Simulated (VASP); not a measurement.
All values below come from PBE GGA, VASP's PBE PAW potentials (set 64) (plane waves; VASP).

A VASP calculation is set up with these files.

INCAR:
```
# general
SYSTEM  = WSe2
PREC    = Accurate
ENCUT   = 500
LREAL   = F
LASPH   = T

# electronic loop
EDIFF   = 1E-6
NELM    = 100
ALGO    = Normal
LMAXMIX = 6

# smearing
ISMEAR  = 0
SIGMA   = 0.05

# functional
GGA     = PE

# ions
IBRION  = 2
NSW     = 40
ISIF    = 3
EDIFFG  = -0.02
PSTRESS = 300

# output
LWAVE   = F
LCHARG  = F
```

### KPOINTS
```
Automatic mesh
0
Gamma
8 8 2
0 0 0
```

File POSCAR:
```
WSe2
1
    1.5492791250    -2.6834262601    -0.0000000000
    1.5492791250     2.6834262601     0.0000000000
    0.0000000000     0.0000000000    11.6391219465
W Se
2 4
Direct
  0.3333330000   0.6666670000   0.2500000000
  0.6666670000   0.3333330000   0.7500000000
  0.3333330000   0.6666670000   0.8965855693
  0.6666670000   0.3333330000   0.3965855693
  0.6666670000   0.3333330000   0.1034144307
  0.3333330000   0.6666670000   0.6034144307
```

POTCAR, in this order: W_sv Se (PBE.64 set). Program: vasp_std.

Without a dispersion term in the relaxation, distances and binding between the weakly bound layers, chains or molecules are unreliable, and so is what depends on them.

Q: Estimate the energy per atom (σ→0), without the PV term.

A: 
- energy per atom (σ→0) = -6.850 eV/atom

**OSZICAR**
```
...
DAV:   8    -0.411026759530E+02    0.12456E+00   -0.66393E-01  1519   0.452E+00    0.132E+00
DAV:   9    -0.411041805855E+02   -0.15046E-02   -0.44195E-02  1547   0.110E+00    0.854E-01
DAV:  10    -0.411023351207E+02    0.18455E-02   -0.15400E-02  1552   0.807E-01    0.133E-01
DAV:  11    -0.411023477317E+02   -0.12611E-04   -0.10688E-03  1532   0.213E-01    0.113E-01
DAV:  12    -0.411023269898E+02    0.20742E-04   -0.64754E-05  1482   0.501E-02    0.470E-02
DAV:  13    -0.411023285650E+02   -0.15752E-05   -0.29030E-05  1566   0.297E-02    0.680E-03
DAV:  14    -0.411023281983E+02    0.36668E-06   -0.14897E-06   938   0.871E-03
   1 F= -.22981409E+02 E0= -.22981409E+02  d E =-.229814E+02
```

The compound is WSe2 in the 2H layered structure. It was relaxed first under an external pressure of 30 GPa. With PSTRESS set, F and E0 in the last line of OSZICAR include the PV term, so they are enthalpies; the DAV lines give the energy without it.
